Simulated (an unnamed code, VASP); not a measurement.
# MgB2 (MgB2 strained to the junction's net): VASP beside the unnamed code

One calculation is typed for both programs; each brings its own data sets. How far apart do they land? The structure shown is the end of the unnamed-code relaxation below.

Program: the unnamed code. Level of theory: plane waves, with VASP 6.6.1 beside it; PBE. Results are calculated unless marked as measured.

## Step 1: The starting structure

It takes space group P6/mmm (No. 191, hexagonal). Conventional cell: a = 3.090 Å, b = 3.090 Å, c = 3.516 Å, α = 90.00°, β = 90.00°, γ = 120.00°. Mg has 12 B at 2.50 Å nearest. Nearest to B lie 3 B at 1.78 Å and 6 Mg at 2.50 Å. Farther neighbours are not listed.

## Step 2: unnamed code: relaxation, PBE

The unnamed code runs on its default PAW (the set named soft_2) files.

This run makes the geometry at which the two programs are then compared.

input.yaml

```yaml
crystal:
  lattice:
    - [3.09, 0.0, 0.0]
    - [-1.545, 2.6760184977, 0.0]
    - [0.0, 0.0, 3.5139022801]
  atoms:
    - { symbol: Mg, position: [0.0, 0.0, 0.0] }
    - { symbol: B, position: [0.3333333333, 0.6666666667, 0.5] }
    - { symbol: B, position: [0.6666666667, 0.3333333333, 0.5] }
kpoints:
  mp_grid: { grid: [12, 12, 9] }
scf:
  occupations: { method: fermi_dirac, width: 0.1 }
  max_iter: 150
hamiltonian:
  xc: pbe
relax:
  f_tol: 0.01
  max_steps: 40
  cell: { fix: [a, b, angles] }
```

Started as:

```sh
$ dft run input.yaml --threads 4 --pin off --max-ram 16384MiB --backend cpu --events-out ev --progress --plain --runs-dir out
```

Numbers of over 12 decimals in the logs are rounded to 6 here.

Log:

```text
Engine: dft, aarch64-unknown-linux-gnu
Pseudopotentials: kind: paw
Pseudopotential: Mg, paw, valence charge 10, recommended cutoff 420 eV (normal), Mg.paw
Pseudopotential: B, paw, valence charge 3, recommended cutoff 420 eV (normal), B.paw
Functional definition: PBE
  parameter kappa = 0.804
  parameter beta = 0.066725
  exchange = pbe_x(kappa = kappa, mu = beta*pi^2/3)
  correlation = pbe_c(beta = beta)
Crystal: 3 atoms, lattice volume = 29.056 Å³
Basis set: ecut = 420 eV, 563 PW (Γ), exchange–correlation on 48×48×48 points (8 copies of the dense FFT grid, shifted against one another)
Bands: 12, of which v1, the nominal top of the filled ones, is band 8 counted from 1 (7 counted from 0)
Symmetry: 24 space group operations
Space group: P6/mmm (ITA 191), of the structure as read, at distance tolerance 3.1e-5 Å
k-points: 95 of 1296
Non-local potential: Mg, projectors of the file, l = 0: 3, l = 1: 2, l = 2: 1
Non-local potential: B, projectors of the file, l = 0: 2, l = 1: 2, l = 2: 1
PAW form: soft (Blöchl's): semilocal exchange-correlation on the pseudo side does not see the compensation charge
PAW one-centre angular grid: Mg, 110 points (default); XC on 64 Gauss nodes
PAW one-centre angular grid: B, 110 points (default); XC on 64 Gauss nodes
Initial density: superposition of atomic densities (neutral atoms: chi_scale 0, normalization atom), corrected by the library's trained network
Initial wavefunctions: pseudopotential atomic-orbital guess
Functional: x = pbe(κ = 0.804, μ = 0.219515), c = pbe(β = 0.066725)
SCF iter   1: F=—  HF=-2236.032816 eV  |F-HF|=—  |Δ(HF+E_count)|=         —  Δρ=1.16e-3  dr2=2.56e-4  ethr=1.77e-3  ⟨swp⟩=5.0  Hψ=6052  notcnv=0
preconditioner: auto → none  [metal: Δε(μ)=0.088 eV  Ē_g=11.142 eV  σ=0.100 eV  W_gap=0.21  n_scr=8 (ndim 8)  ℏωp=19.5 eV  f_vac=0.000  D(μ)=0.61/eV (n_scr^D=2)  sad-step TF]
SCF iter   2: F=—  HF=-2236.033591 eV  |F-HF|=—  |Δ(HF+E_count)|=   7.75e-4  Δρ=7.22e-4  dr2=1.21e-4  ethr=1.60e-6  ⟨swp⟩=2.6  Hψ=2652  notcnv=0
SCF iter   3: F=—  HF=-2236.033630 eV  |F-HF|=—  |Δ(HF+E_count)|=   3.87e-5  Δρ=2.79e-4  dr2=1.35e-5  ethr=7.55e-7  ⟨swp⟩=2.0  Hψ=1796  notcnv=0
SCF iter   4: F=—  HF=-2236.033648 eV  |F-HF|=—  |Δ(HF+E_count)|=   1.76e-5  Δρ=9.67e-5  dr2=1.16e-6  ethr=8.45e-8  ⟨swp⟩=2.1  Hψ=1795  notcnv=0
SCF iter   5: F=—  HF=-2236.033647 eV  |F-HF|=—  |Δ(HF+E_count)|=   4.21e-7  Δρ=3.55e-5  dr2=1.34e-7  ethr=7.28e-9  ⟨swp⟩=2.1  Hψ=1821  notcnv=0
SCF iter   6: F=-2236.033647 eV  HF=-2236.033647 eV  |F-HF|=1.65e-8  |Δ(HF+E_count)|=   1.03e-7  Δρ=8.88e-6  dr2=1.02e-8  ethr=6.25e-10  ⟨swp⟩=4.0  Hψ=3727  notcnv=0
SCF 1 converged in 6 iterations: F = -2236.033647 eV  dr2 = 1.02e-8
  greatest PAW one-centre occupation: 1.000 electrons in one spin orbital (limit 2), on the Mg atom at site 0 (counted from 0), in its partial waves of l = 0
relax step   1: F+E_penalty+E_count = -2236.03364707 eV  Δ(F+E_penalty+E_count) = +0.000e0 eV  max|allowed force component| = 2.930e-16 eV/Å  Δτ_max = 0.0000 Å  P = -1.289 GPa  Ω = 29.056 Å³  fix = [a, b, alpha, beta, gamma]  reactions: a -2.018, b -2.018 GPa  (6 SCF iters, dr2 threshold 1.00e-7 eV, accepted)
[...]
relax step   2: F+E_penalty+E_count = -2236.03363950 eV  Δ(F+E_penalty+E_count) = +7.568e-6 eV  max|allowed force component| = 2.591e-16 eV/Å  Δτ_max = 0.0000 Å  P = -1.352 GPa  Ω = 29.073 Å³  energy of the carried Pulay correction = -1.727e-5 eV  fix = [a, b, alpha, beta, gamma]  reactions: a -2.036, b -2.036 GPa  (2 SCF iters, dr2 threshold 7.10e-8 eV, accepted)
[...]
relax step   3: F+E_penalty+E_count = -2236.03365727 eV  Δ(F+E_penalty+E_count) = -1.777e-5 eV  max|allowed force component| = 2.714e-16 eV/Å  Δτ_max = 0.0000 Å  P = -1.352 GPa  Ω = 29.073 Å³  fix = [a, b, alpha, beta, gamma]  reactions: a -2.036, b -2.036 GPa  stress off target by 1.54e-2 GPa on what of the cell is left free  SCF on the basis re-selected at this cell (its energy is not comparable with the rows above)  (4 SCF iters)
basis re-selected at this cell: Δ(F+E_penalty+E_count) = -1.777e-5 eV, ΔP = +0.000 GPa vs the last step (what re-selecting the basis moved, of the pressure what is left beyond the Pulay correction that the steps carried, after the strain that the cell walked since its last selection, with what the two solves' SCF thresholds leave and, on support functions, any second-order correction that the steps lacked; it is no m [...]
SCF converged after 4 iterations
Free energy (F): -2236.033657 eV
Harris-Foulkes:  -2236.033657 eV  (|F-HF|=9.09e-12)
Internal energy: -2236.012780 eV  (E = F + TS)
E sigma→0 (E₀):  -2236.023219 eV
Entropy (-TS):   -0.020877 eV (-6.959 meV/atom)
Fermi energy:    9.176059 eV
--- Per-component energies (eV) ---
  E_band       = -293.725274
  E_kinetic    = 173.475252
  E_local      = -1521.755748  (includes V_loc(G=0)·N_el)
  E_nonlocal   = 118.044958
  E_hartree    = 541.706973
  E_xc         = -94.046288
  E_vxc        = -114.780918  (∫ρ·V_xc dr)
  E_paw        = -448.972751  (= ΣΔE_a)
  E_vpaw       = -32.122778  (= ΣTr[D̂ρ^β])
  E_aug_tail   = -0.000013  (compensation charges beyond the density's cutoff)
  E_ewald      = -1004.465164
  E_smearing   = -0.020877  (= −TS)
  E_closure    = 0.000000  (closes the sum)
  Σ components = -2236.033657   (vs F -2236.033657, Δ=0.00e0)
--- Forces (eV/Å), atoms counted from 1 ---
  atom   1  Mg     0.00000000     0.00000000     0.00000000
  atom   2  B      0.00000000    -0.00000000     0.00000000
  atom   3  B     -0.00000000     0.00000000     0.00000000
  max |Σ_I F_I| component: 1.85e-17 eV/Å
--- Stress (GPa, compression-positive) ---
       -2.035872       0.000000       0.000000
        0.000000      -2.035872       0.000000
        0.000000       0.000000       0.015366
  P = ⅓ Tr σ = -1.3521 GPa (-13.521 kbar)
--- Relaxed structure (2 steps of the walk, 2 accepted, 1 SCFs on fresh bases) ---
  F+E_penalty+E_count = -2236.03365727 eV   max|allowed force component| = 2.714e-16 eV/Å   (the final SCF, on the basis selected at the relaxed cell)
  cell:  # Å, volume = 29.0731 Å³
    - [3.090000, 0, 0.0]
    - [-1.545000, 2.676018, 0.0]
    - [0.0, 0.0, 3.515962]
  atoms:
    - { symbol: Mg, position: [0, 0, 0.0] }
    - { symbol: B, position: [0.333333, 0.666667, 0.500000] }
    - { symbol: B, position: [0.666667, 0.333333, 0.500000] }
```

It took 1.8 s on 4 threads of Arm Neoverse V2, shared host; peak memory 0.31 GiB.

In the SCF lines HF is the Harris–Foulkes energy and dr2 the Hartree energy of the density residual, in eV; the loop may stop once dr2 is under the threshold and the program's other checks hold. Hψ counts applications of the Hamiltonian.

## Step 3: VASP: single point, PBE

The same cell, functional, mesh and smearing now go to VASP, with its own data sets.

Lines of VASP's logs that name or quote its potential files are left out.

INCAR

```
SYSTEM = MgB2
PREC = Accurate
ENCUT = 600
EDIFF = 1E-06
NELM = 120
ISMEAR = -1
SIGMA = 0.1
LREAL = .FALSE.
ALGO = Normal
GGA = PE
NBANDS = 10
LORBIT = 11
LWAVE = .FALSE.
LCHARG = .FALSE.
ISIF = 2
LASPH = .TRUE.
GGA_COMPAT = .FALSE.
```

POSCAR

```
MgB2
1.0
    3.0900000000      0.0000000000      0.0000000000
   -1.5450000000      2.6760184977      0.0000000000
    0.0000000000      0.0000000000      3.5159623968
Mg B
1 2
Direct
    0.0000000000      0.0000000000      0.0000000000
    0.3333333333      0.6666666667      0.5000000000
    0.6666666667      0.3333333333      0.5000000000
```

KPOINTS

```
Automatic mesh
0
Gamma
12 12 9
0 0 0
```

The projector-augmented-wave data sets are Mg and B (PBE family, release 64).

Started as:

```sh
$ mpirun -np 1 vasp_std
```

Log:

```text
[banner, memory and clock lines left out]
running    1 mpi-ranks, on    1 nodes
 distrk:  each k-point on    1 cores,    1 groups
 distr:  one band on    1 cores,    1 groups

 POSCAR found type information on POSCAR MgB
 POSCAR found :  2 types and       3 ions
 LDA part: xc-table for (Slater+PW92), standard interpolation
 POSCAR, INCAR and KPOINTS ok, starting setup
 FFT: planning ... GRIDC
 FFT: planning ... GRID_SOFT
 FFT: planning ... GRID
 WAVECAR not read
 entering main loop
       N       E                     dE             d eps       ncg     rms          rms(c)
DAV:   1     0.841201233877E+01    0.84120E+01   -0.41141E+03  1988   0.751E+02
DAV:   2    -0.163387426368E+02   -0.24751E+02   -0.23306E+02  2606   0.118E+02
DAV:   3    -0.169828872174E+02   -0.64414E+00   -0.63997E+00  2452   0.169E+01
DAV:   4    -0.169846921070E+02   -0.18049E-02   -0.18047E-02  2400   0.933E-01
DAV:   5    -0.169846982123E+02   -0.61053E-05   -0.61054E-05  2318   0.533E-02    0.519E+00
DAV:   6    -0.155816236263E+02    0.14031E+01   -0.18927E+00  2132   0.672E+00    0.249E+00
DAV:   7    -0.153416048701E+02    0.24002E+00   -0.10172E+00  2158   0.490E+00    0.756E-01
DAV:   8    -0.153454522885E+02   -0.38474E-02   -0.11156E-01  2074   0.192E+00    0.389E-01
DAV:   9    -0.153363112816E+02    0.91410E-02   -0.22834E-02  2052   0.735E-01    0.670E-02
DAV:  10    -0.153362155510E+02    0.95731E-04   -0.15223E-03  2494   0.228E-01    0.268E-02
DAV:  11    -0.153362005786E+02    0.14972E-04   -0.93843E-05  2152   0.597E-02    0.312E-03
DAV:  12    -0.153362004791E+02    0.99488E-07   -0.24743E-06  2214   0.963E-03
   1 F= -.15336200E+02 E0= -.15325792E+02  d E =-.208179E-01
```

Parts of OUTCAR (step 3):

```text
ion  position               nearest neighbor table
   1  0.000  0.000  0.000-   2 2.50   3 2.50   2 2.50   3 2.50   3 2.50   3 2.50   2 2.50   2 2.50
                             3 2.50   3 2.50   2 2.50   2 2.50
   2  0.333  0.667  0.500-   3 1.78   3 1.78   3 1.78   1 2.50   1 2.50   1 2.50   1 2.50   1 2.50
                             1 2.50
   3  0.667  0.333  0.500-   2 1.78   2 1.78   2 1.78   1 2.50   1 2.50   1 2.50   1 2.50   1 2.50
                             1 2.50

  LATTYP: Found a hexagonal cell.
 ALAT       =     3.0900000000
 C/A-ratio  =     1.1378519083

 Subroutine GETGRP returns: Found 24 space group operations
 (whereof 24 operations were pure point group operations)

The static configuration has the point symmetry D_6h.

 Found     95 irreducible k-points:

   k-points           NKPTS =     95   k-points in BZ     NKDIM =     95   number of bands    NBANDS=     10

   dimension x,y,z NGX =    28 NGY =   28 NGZ =   28
   dimension x,y,z NGXF=    56 NGYF=   56 NGZF=   56

   ENCUT  =  600.0 eV  44.10 Ry    6.64 a.u.   6.17  6.17  7.02*2*pi/ulx,y,z

   NELECT =       8.0000    total number of electrons

 k-points in reciprocal lattice and weights: Automatic mesh
   0.00000000  0.00000000  0.00000000       0.001
   0.08333333  0.00000000  0.00000000       0.005
   0.16666667  0.00000000  0.00000000       0.005
   0.25000000  0.00000000  0.00000000       0.005
   0.33333333  0.00000000  0.00000000       0.005
   0.41666667  0.00000000  0.00000000       0.005
   0.50000000  0.00000000  0.00000000       0.002
   0.08333333  0.08333333  0.00000000       0.005
   0.16666667  0.08333333  0.00000000       0.009
[...]
0.33333333  0.25000000  0.44444444       0.019
   0.33333333  0.33333333  0.44444444       0.003

 average (electrostatic) potential at core
       1 -35.7881       2 -26.2413       3 -26.2413

 E-fermi :   5.2141

 k-point     1 :       0.0000    0.0000    0.0000
  band No.  band energies     occupation
      1      -7.1576      2.00000
      2       2.3544      2.00000
      3       5.5826      0.04896
      4       5.5826      0.04896
      5       6.9649      0.00000
      6      11.5004      0.00000
      7      11.5004      0.00000
    ...

 k-point     2 :       0.0833    0.0000    0.0000
  band No.  band energies     occupation
      1      -7.0375      2.00000
      2       2.4716      2.00000
      3       4.9711      1.83810
      4       5.2998      0.59586
      5       7.0718      0.00000
      6      11.4119      0.00000
      7      12.0257      0.00000
      8      13.5266      0.00000
      9      14.7181      0.00000
    ...

 k-point     3 :       0.1667    0.0000    0.0000
  band No.  band energies     occupation
      1      -6.6785      2.00000
      2       2.8202      2.00000
      3       3.5446      2.00000
      4       4.6776      1.99069
      5       7.4004      0.00000
      6      11.0181      0.00000
      7      13.3645      0.00000
      8      13.5868      0.00000
      9      14.2033      0.00000
    ...

  Total       -0.4080131     -0.4080131     -0.0703052      0.0000000      0.0000000      0.0000000
  in kB      -22.4849979    -22.4849979     -3.8744178      0.0000000      0.0000000      0.0000000
  external PRESSURE =     -16.2814712 kB  Pullay stress =       0.0000000 kB

  energy-cutoff  :      600.00
  volume of cell :       29.07
      direct lattice vectors                 reciprocal lattice vectors
     3.090000000  0.000000000  0.000000000     0.323624595  0.186844747  0.000000000
    -1.545000000  2.676018498  0.000000000     0.000000000  0.373689495  0.000000000
     0.000000000  0.000000000  3.515962397     0.000000000  0.000000000  0.284417149

 POSITION                                       TOTAL-FORCE (eV/Angst)
 -----------------------------------------------------------------------------------
      0.00000      0.00000      0.00000        -0.000000     -0.000000     -0.000000
     -0.00000      1.78401      1.75798        -0.000000      0.000000      0.000000
      1.54500      0.89201      1.75798         0.000000     -0.000000     -0.000000
 -----------------------------------------------------------------------------------
    total drift:                                0.000000      0.000000     -0.000000

  FREE ENERGIE OF THE ION-ELECTRON SYSTEM (eV)
  ---------------------------------------------------
  free  energy   TOTEN  =       -15.3362004791 eV

  energy  without entropy=      -15.3153825715  energy(sigma->0) =      -15.32579153

 total charge
# of ion       s       p       d       tot
------------------------------------------
    1        0.159   0.175   0.056   0.390
    2        0.686   1.226   0.000   1.911
    3        0.686   1.226   0.000   1.911
--------------------------------------------------
tot          1.530   2.627   0.056   4.213

[... 3 further parts left out ...]
```

The run ends at a pressure of -1.63 GPa.

## Step 4: Differences

Known differences besides the potentials themselves: the data sets hold 16 valence electrons in the unnamed code (on its default PAW (the set named soft_2) files) and 8 in VASP; the cutoff is 420 eV in the unnamed code and 600 eV in VASP; the unnamed code's pressure holds a Pulay correction, VASP's none. Total energies have different zeros and are not compared.

The two programs side by side:

```tsv
quantity	unnamed code	VASP	difference
pressure (GPa)	-1.35	-1.63	+0.28
```

## Step 5: Outcome

```yaml
difference_in_pressure_single_point_pbe: 0.28 GPa
```

What this shows: The difference in pressure is 0.28 GPa (single point, PBE), within the 1 GPa picked in this series as the mark of a large difference. The data sets hold unlike numbers of valence electrons (16 in the unnamed code and 8 in VASP), so part of the differences may come from the potentials. Such differences can come from data sets, numerical settings and the points named under the comparisons, not from the functional's error against experiment.

[Lines on the potential files, build, host, timing and source positions are cut from VASP's logs without a mark.]

[Logs are printed without paths, hosts, clocks, repeated set-up lines and the standing remarks that a program may print on its own settings, such as how far it seeks lower states.]

[Hosts, paths, dates, database ids (printed as entryN), source tags and the programs' standing remarks are cut or masked in the printed files.]

[VASP runs that did not converge can be left out without a line of their own.]
